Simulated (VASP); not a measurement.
Method: PBE GGA, VASP's PBE PAW potentials (set 64) (plane waves; VASP 6.6.1).

The input files of a VASP run:

**KPOINTS**
```
Automatic mesh
0
Gamma
 1 1 1
0 0 0
```

### POSCAR
```
Ge62P
1
   11.5673955216     0.0000000000     0.0000000000
    0.0000000000    11.5673955216     0.0000000000
    0.0000000000     0.0000000000    11.5673955216
Ge P
62 1
Direct
  0.4973956000   0.0008801893   0.0009505685
  0.6267365769   0.1249990895   0.1250805089
  0.7507764916   0.2489906061   0.9992878867
  0.8748261309   0.3730810118   0.1250249177
  0.7507496598   0.9992782181   0.2492372727
  0.8748736251   0.1249201292   0.3732229338
  0.0005314230   0.9992979350   0.9996642714
  0.1263779163   0.1239719090   0.1242106401
  0.2514607804   0.2490647542   0.0006788174
  0.3799007105   0.3739813048   0.1281591703
  0.5005656049   0.4993070751   0.0007418241
  0.6258689670   0.6199720408   0.1281601926
  0.7507057934   0.7484099193   0.0006760053
  0.8758501834   0.8735646517   0.1241613353
  0.2515640351   0.0004534434   0.2493035897
  0.3799411753   0.1278197905   0.3741819700
  0.5126012979   0.2564678854   0.2565739535
  0.7434828009   0.4872968284   0.2566500416
  0.8720790192   0.6199548806   0.3741789250
  0.5005624671   0.0004984974   0.4996422013
  0.6258980394   0.1278289715   0.6202774364
  0.7436982104   0.2562320561   0.4877065594
  0.8721225508   0.3739868224   0.6202979492
  0.7508082654   0.0004071686   0.7485996482
  0.8759563655   0.1239108351   0.8737560350
  0.9989642973   0.5024296319   0.0009865710
  0.1277196161   0.6228840576   0.1269968870
  0.2485809309   0.7512818191   0.0022950375
  0.3769469280   0.8721645473   0.1269565924
  0.0005351797   0.2490659536   0.2492068493
  0.1253472065   0.3735349314   0.3737481000
  0.2530716716   0.4984744230   0.2537056094
  0.3772138685   0.6225925047   0.3826704858
  0.5012990196   0.7468311499   0.2537463575
  0.6262505426   0.8745364993   0.3738141641
  0.9990499571   0.0008282423   0.5025664644
  0.1278097432   0.1268743354   0.6230015851
  0.2531274579   0.2534538194   0.4985363764
  0.3772402714   0.3824661517   0.6226243223
  0.6172840407   0.6224763456   0.6226434535
  0.7463347788   0.7467076033   0.4985790462
  0.8729841909   0.8721639784   0.6230150471
  0.2485051167   0.0021420575   0.7515347416
  0.3769541393   0.1269361809   0.8722582886
  0.5013521808   0.2535651911   0.7468508321
  0.6262601966   0.3735767624   0.8745875798
  0.7463262806   0.4984587518   0.7468573241
  0.8729120056   0.6229431901   0.8722988136
  0.9994328130   0.7484099150   0.2491799569
  0.1243220453   0.8755366987   0.3747777784
  0.9994250147   0.4993234435   0.4996248207
  0.1225312101   0.6255990159   0.6257732947
  0.2478509898   0.7520011406   0.5033723917
  0.3742923189   0.8774027738   0.6257433354
  0.9995019204   0.2489375124   0.7485944118
  0.1243062814   0.3746313364   0.8757556176
  0.2478547695   0.5030600822   0.7521621588
  0.3743211416   0.6254955492   0.8774805998
  0.4966558177   0.7519355944   0.7521340803
  0.6251501304   0.8755040431   0.8757120842
  0.9976532530   0.7513649700   0.7514714368
  0.1252962505   0.8745942743   0.8747647407
  0.4950507330   0.5046885099   0.5048091092
```

### INCAR
```
! general
SYSTEM     = Ge62P
PREC       = Normal
ENCUT      = 400
LREAL      = Auto   ! projection in real space or not
LASPH      = T   ! aspherical one-centre terms
ISYM       = 0
NELECT     = 255.0

! electronic loop
EDIFF      = 1E-6   ! SCF stop (eV)
NELM       = 100
NELMIN     = 4
ALGO       = Fast   ! Davidson, then RMM-DIIS
LMAXMIX    = 4

! smearing
ISMEAR     = 0   ! Gaussian
SIGMA      = 0.05   ! width (eV)

! functional
GGA        = PE

! spin
ISPIN      = 2
MAGMOM     = 63*0.0476
NUPDOWN    = 3

! output
LWAVE      = F
LCHARG     = F
LORBIT     = 11

! other
LHYPERFINE = T
```

POTCAR, in this order: Ge P (PBE.64 set). Program: vasp_gam. Read from the step before: WAVECAR.

What VASP printed:

File OSZICAR:
```
       N       E                     dE             d eps       ncg     rms          rms(c)
DAV:   1    -0.268880426681E+03   -0.26888E+03   -0.12487E-05   784   0.680E-03    0.274E-03
RMM:   2    -0.268880426447E+03    0.23336E-06   -0.19413E-06   418   0.237E-03    0.154E-03
RMM:   3    -0.268880426421E+03    0.26192E-07   -0.67492E-07   437   0.116E-03    0.905E-04
RMM:   4    -0.268880426436E+03   -0.14958E-07   -0.16752E-07   249   0.620E-04
   1 F= -.26888043E+03 E0= -.26887914E+03  d E =-.257911E-02  mag=     3.0000
```

### OUTCAR
```
------------------------ aborting loop because EDIFF is reached ----------------------------------------
  FORCE on cell =-STRESS in cart. coord.  units (eV):
  Direction    XX          YY          ZZ          XY          YZ          ZX
  --------------------------------------------------------------------------------------
  Total       31.1465028     31.1480005     31.1374068     -0.3772082      0.3912568     -0.4058532
  in kB       32.2413424     32.2428927     32.2319266     -0.3904676      0.4050100     -0.4201194
  external PRESSURE =      32.2387206 kB  Pullay stress =       0.0000000 kB
  volume of cell :     1547.77
      direct lattice vectors                 reciprocal lattice vectors
    11.567395522  0.000000000  0.000000000     0.086449884  0.000000000  0.000000000
     0.000000000 11.567395522  0.000000000     0.000000000  0.086449884  0.000000000
     0.000000000  0.000000000 11.567395522     0.000000000  0.000000000  0.086449884
 POSITION                                       TOTAL-FORCE (eV/Angst)
 -----------------------------------------------------------------------------------
      5.75357      0.01018      0.01100        -0.003190     -0.000252     -0.002821
      7.24971      1.44591      1.44686         0.002024     -0.000069      0.002361
      8.68453      2.88017     11.55916         0.003667     -0.003691     -0.001447
     10.11946      4.31558      1.44621        -0.002441     -0.005179      0.004883
      8.68422     11.55905      2.88303         0.002448     -0.009634     -0.008508
     10.12001      1.44500      4.31722         0.004177      0.000439      0.002079
      0.00615     11.55927     11.56351        -0.003535      0.008591      0.007097
      1.46186      1.43403      1.43679         0.015225     -0.003097     -0.001021
      2.90875      2.88103      0.00785        -0.001485      0.006232      0.005294
      4.39446      4.32599      1.48247        -0.003626      0.003106     -0.010824
      5.79024      5.77568      0.00858        -0.007859      0.005837     -0.007940
      7.23967      7.17146      1.48248        -0.003174      0.005418     -0.002104
      8.68371      8.65715      0.00782        -0.004794      0.002115      0.001068
     10.13131     10.10487      1.43622        -0.001240     -0.020907      0.000560
      2.90994      0.00525      2.88379        -0.006553      0.001928      0.001708
      4.39493      1.47854      4.32831         0.006659      0.001151      0.000239
      5.92946      2.96667      2.96789         0.000771     -0.001801      0.006443
      8.60016      5.63676      2.96877        -0.000534     -0.001399     -0.001591
     10.08768      7.17126      4.32828         0.004217      0.002358      0.001159
      5.79020      0.00577      5.77956        -0.005572     -0.003714      0.001073
      7.24001      1.47865      7.17499         0.000908      0.002908     -0.003539
      8.60265      2.96394      5.64149        -0.006878      0.008276     -0.000470
     10.08819      4.32605      7.17523        -0.000203     -0.002008     -0.003599
      8.68490      0.00471      8.65935        -0.005499      0.000974      0.004859
     10.13253      1.43333     10.10708         0.003984     -0.006713     -0.018742
     11.55542      5.81180      0.01141        -0.000281      0.004382     -0.001366
      1.47738      7.20515      1.46902        -0.005703     -0.007296     -0.004701
      2.87543      8.69037      0.02655         0.008920     -0.010455     -0.000812
      4.36029     10.08867      1.46856         0.008828      0.003535      0.000721
      0.00619      2.88104      2.88267         0.006533     -0.007181     -0.006855
      1.44994      4.32083      4.32329         0.000236      0.003351     -0.001690
      2.92738      5.76605      2.93471        -0.000595      0.002830      0.009175
      4.36338      7.20177      4.42650        -0.003814      0.006869     -0.002101
      5.79872      8.63889      2.93518         0.000551     -0.003029      0.006150
      7.24409     10.11611      4.32406        -0.001399     -0.006259     -0.000384
     11.55641      0.00958      5.81339         0.002873      0.001277      0.003913
      1.47843      1.46761      7.20651        -0.007483     -0.006865     -0.005496
      2.92803      2.93180      5.76677         0.002242      0.007937      0.002450
      4.36369      4.42414      7.20214        -0.006594     -0.002351      0.006863
      7.14037      7.20043      7.20236         0.005509      0.012513      0.006478
      8.63315      8.63746      5.76726        -0.005768      0.001211      0.004553
     10.09815     10.08867      7.20666         0.001185      0.000799     -0.008343
      2.87456      0.02478      8.69330         0.010217      0.004616     -0.010551
      4.36038      1.46832     10.08976         0.005058     -0.003016      0.007133
      5.79934      2.93309      8.63912        -0.002031      0.007503     -0.000202
      7.24420      4.32131     10.11670        -0.000747      0.001783     -0.001688
      8.63305      5.76587      8.63919        -0.007750      0.005398      0.002523
     10.09732      7.20583     10.09023         0.004716     -0.006583      0.006157
     11.56083      8.65715      2.88236        -0.004454      0.000225      0.008011
      1.43808     10.12768      4.33520        -0.000668     -0.000018      0.004471
     11.56074      5.77587      5.77936         0.007047      0.005838      0.000832
      1.41737      7.23655      7.23857         0.000748     -0.005947     -0.002623
      2.86699      8.69869      5.82271        -0.000317      0.004919      0.002950
      4.32959     10.14926      7.23822         0.002844     -0.004742     -0.002288
     11.56163      2.87956      8.65929        -0.005912      0.006436      0.006305
      1.43790      4.33351     10.13021        -0.004140     -0.002174      0.001999
      2.86703      5.81909      8.70056        -0.001070      0.007923     -0.000174
      4.32992      7.23535     10.15017         0.005792     -0.006334      0.003181
      5.74501      8.69794      8.70023        -0.002153      0.003772     -0.002530
      7.23136     10.12730     10.12971        -0.001950      0.001142     -0.000313
     11.54025      8.69134      8.69257         0.003775     -0.010003     -0.005274
      1.44935     10.11678     10.11875         0.003983     -0.011256     -0.007084
      5.72645      5.83793      5.83933        -0.005729      0.008379      0.004391
 -----------------------------------------------------------------------------------
    total drift:                               -0.002050     -0.034536      0.017580
  FREE ENERGIE OF THE ION-ELECTRON SYSTEM (eV)
  ---------------------------------------------------
  free  energy   TOTEN  =      -268.8804264360 eV

  energy  without entropy=     -268.8778473234  energy(sigma->0) =     -268.87913688

 total charge

# of ion       s       p       d       tot
------------------------------------------
    1        1.155   1.186   0.052   2.393
    2        1.158   1.202   0.051   2.411
    3        1.155   1.213   0.053   2.421
    4        1.158   1.202   0.051   2.410
    5        1.155   1.213   0.053   2.421
    6        1.157   1.203   0.051   2.411
    7        1.153   1.202   0.053   2.409
    8        1.149   1.211   0.053   2.413
    9        1.146   1.189   0.051   2.387
   10        1.154   1.188   0.050   2.392
   11        1.151   1.209   0.052   2.413
   12        1.154   1.187   0.050   2.391
   13        1.146   1.189   0.051   2.387
   14        1.149   1.211   0.053   2.414
   15        1.146   1.190   0.051   2.387
   16        1.154   1.188   0.050   2.392
   17        1.217   1.046   0.038   2.301
   18        1.217   1.045   0.038   2.301
   19        1.154   1.187   0.050   2.391
   20        1.151   1.210   0.052   2.413
   21        1.154   1.188   0.050   2.392
...
```
(Selected blocks of OUTCAR.)

**OUTCAR**
```
 val. band max:        3.1077858882   @ k =   0.0000   0.0000   0.0000

 cond. band min:       3.1183198416   @ k =   0.0000   0.0000   0.0000


 Fermi energy:         3.1948751359

 spin component 1

 k-point     1 :       0.0000    0.0000    0.0000
  band No.  band energies     occupation
      1      -9.1718      1.00000
      2      -8.5928      1.00000
      3      -8.1901      1.00000
      4      -8.1898      1.00000
      5      -8.1641      1.00000
      6      -8.1637      1.00000
      7      -8.1046      1.00000
      8      -7.8055      1.00000
      9      -7.4047      1.00000
     10      -7.4042      1.00000
     11      -7.3964      1.00000
     12      -7.3959      1.00000
     13      -7.3880      1.00000
     14      -7.3700      1.00000
     15      -7.3693      1.00000
     16      -7.3528      1.00000
     17      -7.3525      1.00000
     18      -7.3390      1.00000
     19      -7.3146      1.00000
     20      -7.2595      1.00000
     21      -7.1436      1.00000
     22      -7.1424      1.00000
     23      -6.6966      1.00000
     24      -5.7349      1.00000
     25      -5.5468      1.00000
     26      -5.5462      1.00000
     27      -5.5343      1.00000
     28      -5.5202      1.00000
     29      -5.5197      1.00000
     30      -5.5055      1.00000
     31      -5.4818      1.00000
     32      -5.4814      1.00000
     33      -5.4338      1.00000
     34      -5.4136      1.00000
     35      -5.4130      1.00000
     36      -5.3912      1.00000
     37      -5.3909      1.00000
     38      -5.3765      1.00000
     39      -5.2749      1.00000
     40      -5.2741      1.00000
     41      -4.4863      1.00000
     42      -4.1860      1.00000
     43      -4.1856      1.00000
     44      -4.1448      1.00000
     45      -3.9683      1.00000
     46      -3.3687      1.00000
     47      -3.3675      1.00000
     48      -3.3243      1.00000
     49      -3.2846      1.00000
...
```

The cell is charged, with a uniform compensating background.  The supercell is sampled at Γ alone, which is coarse: total energies, pressure and levels can be off, energies of defects by several tenths of an eV.

The cell is a supercell with a defect, built from Ge (diamond): P_Ge-vac_Ge, charge -2. Its total moment is held at 3 μB (NUPDOWN), a high-spin quartet that needn't be the ground state: the low-spin doublet (1 μB) has to be run for comparison.
